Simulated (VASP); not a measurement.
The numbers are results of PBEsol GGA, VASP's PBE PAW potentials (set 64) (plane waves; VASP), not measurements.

VASP input:

### POSCAR
```
Cu3Au
1
    3.7177995808     0.0000000000     0.0000000000
   -0.0000000000     3.7177995808     0.0000000000
   -0.0000000000    -0.0000000000     3.7177995808
Cu Au
3 1
Direct
  0.0000000000   0.5000000000   0.5000000000
  0.5000000000   0.0000000000   0.5000000000
  0.5000000000   0.5000000000   0.0000000000
  0.0000000000   0.0000000000   0.0000000000
```

File KPOINTS:
```
Automatic mesh
0
Gamma
9 9 9
0 0 0
```

### INCAR
```
SYSTEM = Cu3Au
PREC = Accurate
ENCUT = 520
EDIFF = 1E-7
NELM = 100
ALGO = Normal
LREAL = .FALSE.
LASPH = .TRUE.
ISMEAR = -5
GGA = PS
LMAXMIX = 6
LWAVE = .FALSE.
LCHARG = .TRUE.
LORBIT = 11
NEDOS = 601
ISIF = 2
LEFG = .TRUE.
```

POTCAR, in this order: Cu Au (PBE.64 set). Program: vasp_std.

The resulting files:

File OSZICAR:
```
       N       E                     dE             d eps       ncg     rms          rms(c)
DAV:   1     0.353346953515E+03    0.35335E+03   -0.20820E+04  1924   0.276E+03
DAV:   2     0.136257257298E+02   -0.33972E+03   -0.33050E+03  1824   0.445E+02
DAV:   3    -0.191672894622E+02   -0.32793E+02   -0.31438E+02  2316   0.178E+02
DAV:   4    -0.202970394530E+02   -0.11297E+01   -0.11175E+01  2618   0.359E+01
DAV:   5    -0.203126713716E+02   -0.15632E-01   -0.15481E-01  2668   0.332E+00    0.173E+01
DAV:   6    -0.184520688074E+02    0.18606E+01   -0.32897E+01  2076   0.132E+02    0.796E+00
DAV:   7    -0.170926090901E+02    0.13595E+01   -0.83510E+00  2230   0.964E+01    0.507E+00
DAV:   8    -0.170887149145E+02    0.38942E-02   -0.58055E-01  2566   0.901E+00    0.338E+00
DAV:   9    -0.170903473743E+02   -0.16325E-02   -0.39457E-01  2808   0.152E+01    0.220E+00
DAV:  10    -0.170539602464E+02    0.36387E-01   -0.18451E-01  2884   0.119E+01    0.143E-01
DAV:  11    -0.170552533026E+02   -0.12931E-02   -0.17083E-02  2408   0.138E+00    0.236E-01
DAV:  12    -0.170549734776E+02    0.27983E-03   -0.39161E-04  2740   0.257E-01    0.943E-02
DAV:  13    -0.170548449892E+02    0.12849E-03   -0.23345E-04  2678   0.164E-01    0.171E-02
DAV:  14    -0.170548393025E+02    0.56867E-05   -0.18768E-05  2382   0.475E-02    0.109E-02
DAV:  15    -0.170548367637E+02    0.25388E-05   -0.65779E-07  1850   0.881E-03    0.330E-03
DAV:  16    -0.170548387789E+02   -0.20152E-05   -0.11677E-07  1026   0.105E-02    0.246E-03
DAV:  17    -0.170548389764E+02   -0.19757E-06   -0.50001E-08  1010   0.205E-03    0.212E-04
DAV:  18    -0.170548389272E+02    0.49260E-07   -0.95667E-09  1000   0.146E-03
   1 F= -.17054839E+02 E0= -.17054839E+02  d E =0.000000E+00
```

OUTCAR:
```
------------------------ aborting loop because EDIFF is reached ----------------------------------------
  FORCE on cell =-STRESS in cart. coord.  units (eV):
  Direction    XX          YY          ZZ          XY          YZ          ZX
  --------------------------------------------------------------------------------------
  Total       -0.1482230     -0.1482230     -0.1482230      0.0000000      0.0000000      0.0000000
  in kB       -4.6213442     -4.6213442     -4.6213442      0.0000000      0.0000000      0.0000000
  external PRESSURE =      -4.6213442 kB  Pullay stress =       0.0000000 kB
  volume of cell :       51.39
      direct lattice vectors                 reciprocal lattice vectors
     3.717799581  0.000000000  0.000000000     0.268976307  0.000000000  0.000000000
     0.000000000  3.717799581  0.000000000     0.000000000  0.268976307  0.000000000
     0.000000000  0.000000000  3.717799581     0.000000000  0.000000000  0.268976307
  FREE ENERGIE OF THE ION-ELECTRON SYSTEM (eV)
  ---------------------------------------------------
  free  energy   TOTEN  =       -17.0548389272 eV

  energy  without entropy=      -17.0548389272  energy(sigma->0) =      -17.05483893

 total charge

# of ion       s       p       d       tot
------------------------------------------
    1        0.425   0.368   9.195   9.988
    2        0.425   0.368   9.195   9.988
    3        0.425   0.368   9.195   9.988
    4        0.652   0.504   8.654   9.810
--------------------------------------------------
tot          1.926   1.609  36.240  39.775

 Electric field gradients after diagonalization (V/A^2)
 (convention: |V_zz| > |V_xx| > |V_yy|)
----------------------------------------------------------------------
 ion       V_xx      V_yy      V_zz     asymmetry (V_yy - V_xx)/ V_zz
----------------------------------------------------------------------
   1     -10.132   -10.132    20.263       0.000
   2     -10.132   -10.132    20.263       0.000
   3     -10.132   -10.132    20.263       0.000
   4      -0.000     0.000     0.000       0.296
```
(Selected blocks of OUTCAR.)

For a metal the tetrahedron method with Blöchl corrections gives inexact stress and forces.

The compound is Cu3Au in the L1_2 structure. It was relaxed first.
